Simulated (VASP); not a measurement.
# Band-edge properties of SbP (Pm-3m)

Aim: the gap of SbP, the masses at its band edges and their response to strain. The cell is generated by rule, not measured, and may not be a known phase.

Method: PBEsol; plane waves and PAW (Sb, P), in the first sound run; inputs show where later runs differ, in VASP 6.6.1.

The structure was built from a prototype and need not be the compound's stable phase.

## 1. Set-up

It takes space group Pm-3m (No. 221, cubic). Conventional cell: a = 3.334 Å, b = 3.334 Å, c = 3.334 Å, α = 90.00°, β = 90.00°, γ = 90.00°. Nearest to Sb lie 8 P at 2.89 Å. Nearest to P lie 8 Sb at 2.89 Å. Farther neighbours are not listed.

## 2. Relaxation of the atoms

The cell is kept as given; the atoms are relaxed first, so that no residual force shifts the band edges.

The input, INCAR:

```
SYSTEM = SbP
PREC = Accurate
ENCUT = 400
EDIFF = 1E-06
NELM = 100
ISMEAR = 0
SIGMA = 0.02
LREAL = .FALSE.
ALGO = Normal
GGA = PS
NBANDS = 11
LORBIT = 11
LWAVE = .FALSE.
LCHARG = .FALSE.
KPAR = 4
IBRION = 2
NSW = 40
ISIF = 2
EDIFFG = -0.005
```

The input, POSCAR:

```
SbP
1.0
    3.3342000000      0.0000000000      0.0000000000
    0.0000000000      3.3342000000      0.0000000000
    0.0000000000      0.0000000000      3.3342000000
Sb P
1 1
Direct
    0.0000000000      0.0000000000      0.0000000000
    0.5000000000      0.5000000000      0.5000000000
```

The input, KPOINTS:

```
Automatic mesh
0
Gamma
8 8 8
0 0 0
```

The projector-augmented-wave data sets are Sb and P (PBE family, release 64).

Run with:

```
> mpirun -np 4 vasp_std
```

The log of the run:

```text
[banner, memory and clock lines left out]
running    4 mpi-ranks, on    1 nodes
 distrk:  each k-point on    1 cores,    4 groups
 distr:  one band on    1 cores,    1 groups

 POSCAR found type information on POSCAR SbP
 POSCAR found :  2 types and       2 ions
|                                                                             |
|               ----> ADVICE to this user running VASP <----                  |
|                                                                             |
|     You enforced a specific xc type in the INCAR file but a different       |
|     [... a line on the potential file left out ...]
|     I HOPE YOU KNOW WHAT YOU ARE DOING!                                     |
|                                                                             |

 LDA part: xc-table for (Slater+PW92), standard interpolation
 POSCAR, INCAR and KPOINTS ok, starting setup
 FFT: planning ... GRIDC
 FFT: planning ... GRID_SOFT
 FFT: planning ... GRID
 WAVECAR not read
 entering main loop
       N       E                     dE             d eps       ncg     rms          rms(c)
DAV:   1     0.228449155660E+02    0.22845E+02   -0.35202E+03   770   0.592E+02
DAV:   2    -0.837566301162E+01   -0.31221E+02   -0.29554E+02  1023   0.110E+02
DAV:   3    -0.959848687323E+01   -0.12228E+01   -0.11727E+01   949   0.216E+01
DAV:   4    -0.960855578604E+01   -0.10069E-01   -0.10067E-01   878   0.231E+00
DAV:   5    -0.960863464280E+01   -0.78857E-04   -0.78855E-04   949   0.215E-01    0.424E+00
DAV:   6    -0.949138555164E+01    0.11725E+00   -0.37344E-01   812   0.240E+00    0.254E+00
DAV:   7    -0.948523471805E+01    0.61508E-02   -0.41492E-02   893   0.101E+00    0.979E-01
DAV:   8    -0.948324519172E+01    0.19895E-02   -0.46126E-03   812   0.345E-01    0.148E-01
DAV:   9    -0.948309090925E+01    0.15428E-03   -0.95883E-04   854   0.156E-01    0.534E-02
DAV:  10    -0.948308609252E+01    0.48167E-05   -0.60720E-05   854   0.485E-02    0.167E-02
DAV:  11    -0.948308614564E+01   -0.53122E-07   -0.41866E-06   873   0.146E-02
   1 F= -.94830861E+01 E0= -.94825443E+01  d E =-.948309E+01
 curvature:   0.00 expect dE= 0.000E+00 dE for cont linesearch  0.000E+00
 trial: gam= 0.00000 g(F)=  0.000E+00 g(S)=  0.000E+00 ort = 0.000E+00 (trialstep = 0.100E+01)
 search vector abs. value=  0.100E-09
 reached required accuracy - stopping structural energy minimisation
```

It took 7.6 s on 4 MPI ranks of AMD EPYC 7571, shared host; peak memory 0.43 GiB.

Lines that name or quote the potential files are left out of all logs, and their timing lines are given in words.

Parts of OUTCAR (step 2):

```text
ion  position               nearest neighbor table
   1  0.000  0.000  0.000-   2 2.89   2 2.89   2 2.89   2 2.89   2 2.89   2 2.89   2 2.89   2 2.89

  LATTYP: Found a simple cubic cell.
 ALAT       =     3.3342000000

 Subroutine GETGRP returns: Found 48 space group operations
 (whereof 48 operations were pure point group operations)

The static configuration has the point symmetry O_h .

 Found     35 irreducible k-points:

   k-points           NKPTS =     35   k-points in BZ     NKDIM =     35   number of bands    NBANDS=     11

   dimension x,y,z NGX =    24 NGY =   24 NGZ =   24
   dimension x,y,z NGXF=    48 NGYF=   48 NGZF=   48

   ENCUT  =  400.0 eV  29.40 Ry    5.42 a.u.   5.44  5.44  5.44*2*pi/ulx,y,z

   NELECT =      10.0000    total number of electrons

 k-points in reciprocal lattice and weights: Automatic mesh
   0.00000000  0.00000000  0.00000000       0.002
   0.12500000  0.00000000  0.00000000       0.012
   0.25000000  0.00000000  0.00000000       0.012
   0.37500000  0.00000000  0.00000000       0.012
   0.50000000  0.00000000  0.00000000       0.006
   0.12500000  0.12500000  0.00000000       0.023
   0.25000000  0.12500000  0.00000000       0.047
   0.37500000  0.12500000  0.00000000       0.047
   0.50000000  0.12500000  0.00000000       0.023
[...]
0.50000000  0.50000000  0.37500000       0.012
   0.50000000  0.50000000  0.50000000       0.002

 average (electrostatic) potential at core
       1 -82.7175       2 -78.6333

 E-fermi :  10.1717

 k-point     1 :       0.0000    0.0000    0.0000
  band No.  band energies     occupation
      1      -4.8103      2.00000
      2       5.6035      2.00000
      3       7.8077      2.00000
      4       7.8077      2.00000
      5       7.8077      2.00000
      6      13.0376      0.00000
      7      13.0376      0.00000
      8      17.4082      0.00000
      9      17.4082      0.00000
     10      17.4082      0.00000
    ...

 k-point     2 :       0.1250    0.0000    0.0000
  band No.  band energies     occupation
      1      -4.6014      2.00000
      2       4.4671      2.00000
      3       8.0141      2.00000
      4       8.0141      2.00000
      5       8.0971      2.00000
      6      13.2127      0.00000
      7      14.2579      0.00000
      8      16.5770      0.00000
      9      16.5770      0.00000
     10      16.6576      0.00000
    ...

 k-point     3 :       0.2500    0.0000    0.0000
  band No.  band energies     occupation
      1      -3.9762      2.00000
      2       2.3799      2.00000
      3       8.6208      2.00000
      4       8.6208      2.00000
      5       8.7080      2.00000
      6      13.7317      0.00000
      7      14.3888      0.00000
      8      14.8339      0.00000
      9      14.8339      0.00000
     10      17.6836      0.00000
    ...

  Total        1.4280954      1.4280954      1.4280954      0.0000000      0.0000000      0.0000000
  in kB       61.7295149     61.7295149     61.7295149      0.0000000      0.0000000      0.0000000
  external PRESSURE =      61.7295149 kB  Pullay stress =       0.0000000 kB

  energy-cutoff  :      400.00
  volume of cell :       37.07
      direct lattice vectors                 reciprocal lattice vectors
     3.334200000  0.000000000  0.000000000     0.299922020  0.000000000  0.000000000
     0.000000000  3.334200000  0.000000000     0.000000000  0.299922020  0.000000000
     0.000000000  0.000000000  3.334200000     0.000000000  0.000000000  0.299922020

 POSITION                                       TOTAL-FORCE (eV/Angst)
 -----------------------------------------------------------------------------------
      0.00000      0.00000      0.00000         0.000000      0.000000      0.000000
      1.66710      1.66710      1.66710         0.000000      0.000000      0.000000
 -----------------------------------------------------------------------------------
    total drift:                               -0.000000     -0.000000     -0.000000

  FREE ENERGIE OF THE ION-ELECTRON SYSTEM (eV)
  ---------------------------------------------------
  free  energy   TOTEN  =        -9.4830861456 eV

  energy  without entropy=       -9.4820024068  energy(sigma->0) =       -9.48254428

 reached required accuracy - stopping structural energy minimisation

 total charge
# of ion       s       p       d       tot
------------------------------------------
    1        1.250   1.028   0.078   2.356
    2        1.120   1.277   0.000   2.397
--------------------------------------------------
tot          2.370   2.305   0.078   4.753

[... 3 further parts left out ...]
```

CONTCAR:

```
SbP
   1.00000000000000
     3.3342000000000001    0.0000000000000000    0.0000000000000000
     0.0000000000000000    3.3342000000000001    0.0000000000000000
     0.0000000000000000    0.0000000000000000    3.3342000000000001
  Sb              P
     1     1
Direct
     0.0000000000000000    0.0000000000000000    0.0000000000000000
     0.5000000000000000    0.5000000000000000    0.5000000000000000
```

The k-mesh is coarse for a metal. The PAW data sets were made with PBE, which is usual practice but a small mismatch for other functionals. The run keeps the 48 symmetry operations of its start, so it cannot find a distortion of lower symmetry.

The forces vanish from the start, and no atom moves.

This step gave:

```
SCF cycles              : 11
electrons               : 10
bands                   : 11
irreducible k-points    : 35
symmetry operations     : 48
free energy (TOTEN)     : -9.483 eV
energy at zero smearing : -9.483 eV
Fermi energy            : 10.17 eV
pressure                : 6.173 GPa
metallic                : yes
```

## 3. Bands on a dense mesh

A dense even mesh and a path are solved together, since either alone can miss a band edge.

INCAR: that of step 2 with these lines changed.

```diff
@@ -10,3 +10,3 @@
 GGA = PS
-NBANDS = 11
+NBANDS = 17
 LORBIT = 11
@@ -15,5 +15,2 @@
 KPAR = 4
-IBRION = 2
-NSW = 40
 ISIF = 2
-EDIFFG = -0.005
```

POSCAR is that of step 2.

The input, KPOINTS:

```
Automatic mesh
0
Gamma
12 12 12
0 0 0
```

The input, KPOINTS_OPT:

```
Line mode
24
Line-mode
Reciprocal
  0.00000000   0.00000000   0.00000000 GAMMA
  0.00000000   0.50000000   0.00000000 X

  0.00000000   0.50000000   0.00000000 X
  0.50000000   0.50000000   0.00000000 M

  0.50000000   0.50000000   0.00000000 M
  0.00000000   0.00000000   0.00000000 GAMMA

  0.00000000   0.00000000   0.00000000 GAMMA
  0.50000000   0.50000000   0.50000000 R

  0.50000000   0.50000000   0.50000000 R
  0.00000000   0.50000000   0.00000000 X

  0.50000000   0.50000000   0.00000000 M
  0.50000000   0.50000000   0.50000000 R
```

Run with:

```
> mpirun -np 4 vasp_std
```

The log of the run:

```text
[banner, memory and clock lines left out]
running    4 mpi-ranks, on    1 nodes
 distrk:  each k-point on    1 cores,    4 groups
 distr:  one band on    1 cores,    1 groups

 POSCAR found type information on POSCAR SbP
 POSCAR found :  2 types and       2 ions
 [... a notice as in an earlier step ...]

 LDA part: xc-table for (Slater+PW92), standard interpolation
 POSCAR, INCAR and KPOINTS ok, starting setup
 FFT: planning ... GRIDC
 FFT: planning ... GRID_SOFT
 FFT: planning ... GRID
 WAVECAR not read
 entering main loop
       N       E                     dE             d eps       ncg     rms          rms(c)
DAV:   1     0.172931967692E+02    0.17293E+02   -0.31476E+03  2864   0.380E+02
DAV:   2    -0.871074097623E+01   -0.26004E+02   -0.24975E+02  3926   0.831E+01
DAV:   3    -0.963304423049E+01   -0.92230E+00   -0.91706E+00  3376   0.138E+01
DAV:   4    -0.963734097482E+01   -0.42967E-02   -0.42961E-02  3700   0.121E+00
DAV:   5    -0.963736660696E+01   -0.25632E-04   -0.25632E-04  3382   0.921E-02    0.429E+00
DAV:   6    -0.951604295910E+01    0.12132E+00   -0.35201E-01  3165   0.162E+00    0.253E+00
DAV:   7    -0.951051100231E+01    0.55320E-02   -0.22154E-02  3733   0.559E-01    0.109E+00
DAV:   8    -0.950828966317E+01    0.22213E-02   -0.25747E-03  3079   0.188E-01    0.735E-02
DAV:   9    -0.950822389886E+01    0.65764E-04   -0.38761E-04  3430   0.701E-02    0.444E-02
DAV:  10    -0.950822247500E+01    0.14239E-05   -0.29266E-05  3182   0.240E-02    0.896E-03
DAV:  11    -0.950822264852E+01   -0.17352E-06   -0.14777E-06  3770   0.620E-03
   1 F= -.95082226E+01 E0= -.95079801E+01  d E =-.485092E-03
 Start KPOINTS_OPT (optional k-point list driver)
k-point batch [1-84\144]
       N       E                     dE             ncg
DAV:   1     0.630836351379E+04   -0.98007E+04     2864
DAV:   2     0.402877874103E+04   -0.22796E+04     3849
DAV:   3     0.394107352923E+04   -0.87705E+02     3286
DAV:   4     0.394067673425E+04   -0.39679E+00     3735
DAV:   5     0.394067444048E+04   -0.22938E-02     3401
DAV:   6     0.394067442084E+04   -0.19644E-04     3732
DAV:   7     0.394067442066E+04   -0.18320E-06     2843
k-point batch [85-144\144]
       N       E                     dE             ncg
DAV:   1     0.617504840661E+04   -0.17051E+05     2048
DAV:   2     0.468384518454E+04   -0.14912E+04     2754
DAV:   3     0.463619422594E+04   -0.47651E+02     2560
DAV:   4     0.463599762194E+04   -0.19660E+00     2782
DAV:   5     0.463599645509E+04   -0.11669E-02     2568
DAV:   6     0.463599644531E+04   -0.97803E-05     2637
DAV:   7     0.463599644520E+04   -0.11022E-06     2235
```

Run time: 39 s. Hardware: 4 MPI ranks; peak memory 0.59 GiB.

From OUTCAR (step 3):

```text
The static configuration has the point symmetry O_h .

 Found     84 irreducible k-points:

   k-points           NKPTS =     84   k-points in BZ     NKDIM =     84   number of bands    NBANDS=     17

   NELECT =      10.0000    total number of electrons

 E-fermi :  10.2701

 k-point     1 :       0.0000    0.0000    0.0000
  band No.  band energies     occupation
      1      -4.8105      2.00000
      2       5.6037      2.00000
      3       7.8064      2.00000
      4       7.8064      2.00000
      5       7.8064      2.00000
      6      13.0370      0.00000
      7      13.0370      0.00000
      8      17.4091      0.00000
      9      17.4091      0.00000
     10      17.4091      0.00000
    ...

 k-point     2 :       0.0833    0.0000    0.0000
  band No.  band energies     occupation
      1      -4.7176      2.00000
      2       5.0409      2.00000
      3       7.8984      2.00000
      4       7.8984      2.00000
      5       7.9533      2.00000
      6      13.1149      0.00000
      7      13.6356      0.00000
      8      17.0148      0.00000
      9      17.0148      0.00000
     10      17.0307      0.00000
    ...

  Total        1.4815961      1.4815961      1.4815961      0.0000000     -0.0000000      0.0000000
  in kB       64.0420870     64.0420870     64.0420870      0.0000000     -0.0000000      0.0000000
  external PRESSURE =      64.0420870 kB  Pullay stress =       0.0000000 kB

  FREE ENERGIE OF THE ION-ELECTRON SYSTEM (eV)
  ---------------------------------------------------
  free  energy   TOTEN  =        -9.5082226485 eV

  energy  without entropy=       -9.5077375561  energy(sigma->0) =       -9.50798010

 total charge
# of ion       s       p       d       tot
------------------------------------------
    1        1.250   1.029   0.078   2.358
    2        1.124   1.273   0.000   2.397
--------------------------------------------------
tot          2.374   2.303   0.078   4.755

[... 7 parts as in an earlier step ...]

[... 6 further parts left out ...]
```

Numbers from this step:

| Quantity | Value |
| --- | --- |
| bands | 17 |
| irreducible k-points | 84 |
| free energy (TOTEN) | -9.508 eV |
| energy at zero smearing | -9.508 eV |
| Fermi energy | 10.27 eV |
| pressure | 6.404 GPa |

The electronic bands at the labelled points (eV, zero at the Fermi level; # counts the bands kept):

```csv
point,#2,#3,#4,#5,#6,#7,#8,#9
Γ,-4.67,-2.46,-2.46,-2.46,2.77,2.77,7.14,7.14
0.48 of the way,-7.70,-1.72,-1.72,-1.63,3.40,4.26,4.73,4.73
X,-11.59,0.10,0.10,0.30,1.10,1.65,1.65,4.96
0.52 of the way,-10.69,-4.47,-3.84,0.48,2.58,3.03,3.81,7.76
M,-8.97,-7.07,-7.07,0.89,3.99,4.60,4.60,6.76
0.48 of the way,-8.06,-5.58,-0.79,-0.48,1.22,4.01,5.47,6.86
Γ,-4.67,-2.46,-2.46,-2.46,2.77,2.77,7.14,7.14
0.52 of the way,-7.88,-4.65,-4.65,-1.04,1.57,1.57,4.54,9.25
R,-6.72,-3.70,-3.70,-3.70,-3.54,-3.54,-3.54,15.77
0.52 of the way,-10.08,-4.19,-3.29,-2.27,-1.60,3.00,4.25,9.11
X,-11.59,0.10,0.10,0.30,1.10,1.65,1.65,4.96
jump to M,-8.97,-7.07,-7.07,0.89,3.99,4.60,4.60,6.76
0.48 of the way,-8.25,-6.26,-6.26,-1.60,-0.08,0.64,0.64,10.54
R,-6.72,-3.70,-3.70,-3.70,-3.54,-3.54,-3.54,15.77
```

Of the projections kept (Sb, P), the largest for each band there; the rest of the weight can lie on other orbitals:

```csv
point,#2,#3,#4,#5,#6,#7,#8,#9
Γ,P 0.51,P 0.59,P 0.59,P 0.59,Sb 1.00,Sb 1.00,Sb 0.58,Sb 0.58
X,Sb 0.88,P 0.93,P 0.93,Sb 0.55,P 0.55,Sb 1.00,Sb 1.00,-
M,Sb 1.00,Sb 0.54,Sb 0.54,P 1.00,Sb 1.00,P 0.52,P 0.52,P 0.56
Γ,P 0.51,P 0.59,P 0.59,P 0.59,Sb 1.00,Sb 1.00,Sb 0.58,Sb 0.58
R,Sb 1.00,P 0.90,P 0.90,P 0.90,Sb 1.00,Sb 1.00,Sb 1.00,Sb 0.68
X,Sb 0.88,P 0.93,P 0.93,Sb 0.55,P 0.55,Sb 1.00,Sb 1.00,-
```

The electronic bands as a text plot (rows in eV, shown from -8.0 to 5.8 only):

```
    5.5 |  *     *          *****    *               *  *
    4.9 |  **  **       ****  *     **                *  *
    4.3 |   * *      ****    * *      * **          *  *
    3.8 | *  *     ******* **  **   **               *    *
    3.2 |*****    * **    *     ** *   *  *         * *   *
    2.6 |*    *  * **         *  **   *            *   **  *
    2.0 |      *  **       *            *          *       *
    1.5 |      ***          *         *    *            **  *
    0.9 |       *    *****   *         * *        *      *  *
    0.3 |       *****     *  *       *      *     *    ****  *
   -0.3 |      *           ** *         * *           * *  * *
   -0.8 |     *  *           * *    *            *   * **   * *
   -1.4 |   **    *         * * *        * * *      * **
   -2.0 | ***     *            *** *        *   *  * ***     ***
   -2.6 |**                *     ***      *  *     ***        **
   -3.1 |          *            *   *         ** ** * *        **
   -3.7 |          *           *     *     *  **** * *          *
   -4.3 |           *     *   *       ***   ******* *           *
   -4.8 |*          *            ***     ****   ****           *
   -5.4 | *          *   *   *  *                             *
   -6.0 |            *     **  *    *                        *
   -6.6 |  *          * * *          *        **           **   *
   -7.1 |              ***    *       **     *  *         *    *
   -7.7 |   *                *          **  *    *            *
         Γ      X      M          Γ            R        X|M     R
```

At 6.4 GPa the cell is away from the equilibrium volume of this level: left free, it would expand.

(Part 1 of 3 ends here.)

[Lines on the potential files, build, host, timing and source positions are cut from VASP's logs without a mark.]

[Logs are printed without paths, hosts, clocks, repeated set-up lines and the standing remarks that a program may print on its own settings, such as how far it seeks lower states.]

[Hosts, paths, dates, database ids (printed as entryN), source tags and the programs' standing remarks are cut or masked in the printed files.]

[In band tables of VASP the shares of atoms and orbitals are scaled to a sum of 1 inside the atoms' spheres.]
